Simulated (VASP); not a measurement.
```
CELL_PARAMETERS angstrom
      1.83000    -3.16965     0.00000
      1.83000     3.16965     0.00000
      0.00000     0.00000     5.82000
ATOMIC_POSITIONS crystal
  Zr 0.00000 0.00000 0.00000
  S  0.33333 0.66667 0.25000
  S  0.66667 0.33333 0.75000
```

The base run (VASP): PBE GGA, plane waves, VASP's PBE PAW potentials (set 64). Numerical set-up: 400 eV cut-off, 8×8×4 Γ-centred mesh, Gaussian smearing of 0.050 eV, potentials Zr_sv S.

The k-point mesh is varied, in both its spacing (KSPACING) and its centring (KGAMMA); ΔE counts from the most expensive setting. The base run took about 8 core-seconds. The timings are rough (shared machines, no repeats); factors under 2 mean little.

Pressures at a finite cut-off, here 400 eV, hold a Pulay part, which wasn't tested here.

| setting | cost over the base run | electronic steps | ΔE (meV/atom) | pressure (GPa) |
|---|---|---|---|---|
| KGAMMA = .TRUE., KSPACING = 0.5, KPOINTS file removed | about 1/2 | 13 | 23.4 | 1.75 |
| KGAMMA = .FALSE., KSPACING = 0.6, KPOINTS file removed | about 1/2 | 13 | -8.9 | 1.28 |
| base run | reference | 13 | 0.6 | 1.43 |
| KGAMMA = .TRUE., KSPACING = 0.2, KPOINTS file removed | within a factor of 2 | 13 | 0.1 | 1.42 |
| KGAMMA = .FALSE., KSPACING = 0.25, KPOINTS file removed | … | 13 | … | … |
| KGAMMA = .TRUE., KSPACING = 0.16, KPOINTS file removed | about 3 times | 13 | 0.0 | 1.42 |

**Question.** Some entries are withheld; supply them.

**Answer.** 
- KGAMMA = .FALSE., KSPACING = 0.25, KPOINTS file removed, cost over the base run: about 2 times
- KGAMMA = .FALSE., KSPACING = 0.25, KPOINTS file removed, ΔE (meV/atom): -0.2
- KGAMMA = .FALSE., KSPACING = 0.25, KPOINTS file removed, pressure (GPa): 1.41

Left out are runs that failed, have no time on record or changed the cell.

The compound is ZrS2 in the 1T layered structure. The cell was not relaxed at this level.
